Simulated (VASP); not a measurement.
Here is the system:

```xyz
8
Lattice="-2.7212 2.7212 5.3648 2.7212 -2.7212 5.3648 2.7212 2.7212 -5.3648" Properties=species:S:1:pos:R:3 pbc="T T T"
Zn     0.0395     2.6345     2.6976
Zn    -0.1028     0.0323     0.0594
Ge     2.6296    -0.0108     2.6581
Ge     0.0243    -0.0374     5.3366
P      1.3616    -1.3260     3.9980
P      1.4392     1.4716     1.3246
P      1.4250     4.0523    -1.3014
P      1.3473     1.3471     6.6861
```

Method: PBE GGA, VASP's PBE PAW potentials (set 64) (plane waves; VASP 6.6.1). Numerical set-up: 300 eV cut-off, 3×3×4 Γ-centred mesh, Fermi-Dirac smearing of 0.020 eV, potentials Zn Ge_d P.

At this cut-off the stress carries a Pulay error, which pulls relaxed volumes low.

Q: Give the stress tensor in GPa (positive for a compressed cell).

A: 
```
 2.74   0.30  -1.97
 0.30   2.79  -2.02
-1.97  -2.02   2.70
```
The pressure is its mean diagonal, 2.74 GPa.

The structure comes from a computed database's ZnGeP2 entry; how it stands against other phases isn't given here. The cell was not relaxed at this level, atoms are displaced from their ideal sites. The k-mesh is coarse (spacing up to 0.43 per Å, 2π included), so the numbers may not be converged in it.
